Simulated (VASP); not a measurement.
VASP runs on Mg2Si (antifluorite) share one base input (PBE GGA, plane waves, VASP's PBE PAW potentials (set 64)) and change the settings named in each case.

KPOINTS:
```
Regular mesh
0
gamma
6 6 6
```

POSCAR:
```
Mg2Si
4.4817280
  0.0000000000   0.6908344281   0.7230128647
  0.6986394534   0.0000000000   0.7230128647
  0.6986394534   0.6908344281   0.0000000000
Mg Si
2 1
Cartesian
  0.3493197267   0.3454172141   0.3615064323
  1.0479591800   1.0362516422   1.0845192970
  0.0168134571  -0.0000000000   0.0000000000
```

### INCAR
```
SYSTEM = Mg2Si
PREC = Accurate
ENCUT = 400
EDIFF = 1E-6
NELM = 100
ALGO = Normal
LREAL = .FALSE.
LASPH = .TRUE.
ISMEAR = 0
SIGMA = 0.05
GGA = PE
LWAVE = .FALSE.
LCHARG = .FALSE.
ISIF = 2
```

POTCAR, in this order: Mg Si (PBE.64 set). Program: vasp_std.

```json
[
 {"change": "base run", "E(σ→0) (eV/atom)": "-2.9511", "pressure (GPa)": "1.44"},
 {"change": "ENCUT = 800, POTCAR Mg_sv Si (PBE.64 set)", "E(σ→0) (eV/atom)": "-2.9545", "pressure (GPa)": "1.22"},
 {"change": "ENCUT = 520, POTCAR Mg_pv Si (PBE.64 set)", "E(σ→0) (eV/atom)": "-2.9470", "pressure (GPa)": "1.50"},
 {"change": "ENCUT = 800, POTCAR Mg Si_sv_GW (PBE.64 set)", "E(σ→0) (eV/atom)": "-2.9515", "pressure (GPa)": "1.14"},
 {"change": "ENCUT = 520, POTCAR Mg Si_GW (PBE.64 set)", "E(σ→0) (eV/atom)": "-2.9515", "pressure (GPa)": "1.42"},
 {"change": "ENCUT = 520", "E(σ→0) (eV/atom)": "-2.9512", "pressure (GPa)": "1.43"},
 {"change": "ENCUT = 800", "E(σ→0) (eV/atom)": "-2.9513", "pressure (GPa)": "1.44"}
]
```
 Energies of different potentials or functionals have different zeros.

Left out are runs that ran out of time, are held back, or changed the cell or the kind of run, fixed moments of cells without a moment, rows past the twelfth, gaps on odd meshes, pressures of charged cells and columns that move by less than the noise.

The compound is Mg2Si in the antifluorite structure. The cell was not relaxed at this level, it is distorted from the ideal structure.
